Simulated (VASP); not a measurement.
Calculation: PBE GGA, VASP's PBE PAW potentials (set 64) (plane waves; VASP).

VASP input:

File POSCAR:
```
ReS
1
    0.0000000000     2.4911560000     2.4911560000
    2.4911560000     0.0000000000     2.4911560000
    2.4911560000     2.4911560000     0.0000000000
S Re
1 1
Direct
  0.0000000000   0.0000000000   0.0000000000
  0.5000000000   0.5000000000   0.5000000000
```

### KPOINTS
```
Automatic mesh
0
Gamma
8 8 8
0 0 0
```

### INCAR
```
# general
SYSTEM  = ReS
PREC    = Accurate
ENCUT   = 400   # plane-wave cut-off (eV)
LREAL   = .FALSE.   # projection in real space or not
LASPH   = .TRUE.
NELECT  = 12.9

# electronic loop
EDIFF   = 1E-6   # SCF stop (eV)
NELM    = 100   # most electronic steps
ALGO    = Normal   # blocked Davidson
LMAXMIX = 6   # l cut-off of mixed one-centre charges

# smearing
ISMEAR  = 0   # Gaussian
SIGMA   = 0.05

# functional
GGA     = PE

# ions
ISIF    = 2   # forces and stress, cell fixed

# output
LWAVE   = .FALSE.
LCHARG  = .FALSE.
```

POTCAR, in this order: S Re (PBE.64 set). Program: vasp_std.

Problem. What will the output report for the number of irreducible k-points (NKPTS), number of bands (NBANDS), largest plane-wave count, number of space-group operations, FFT grid (NGX, NGY, NGZ)?

Solution. 
The number of irreducible k-points (NKPTS) comes out as 29. The number of bands (NBANDS) is 10. The largest plane-wave count is 588. The number of space-group operations is 48 and the FFT grid (NGX, NGY, NGZ) is 24 × 24 × 24.

The structure was generated: ReS was put into the rocksalt type (Fm-3m), which need not be its known phase. The cell was not relaxed at this level. The run is one of a series of settings (NELECT = 12.9 against the base run), some of them coarse on purpose. The electron count is fractional (12.9, so the cell carries a charge of +0.1) and the run is not spin-polarised, so the bands can't all be full or empty, which forces a metal.
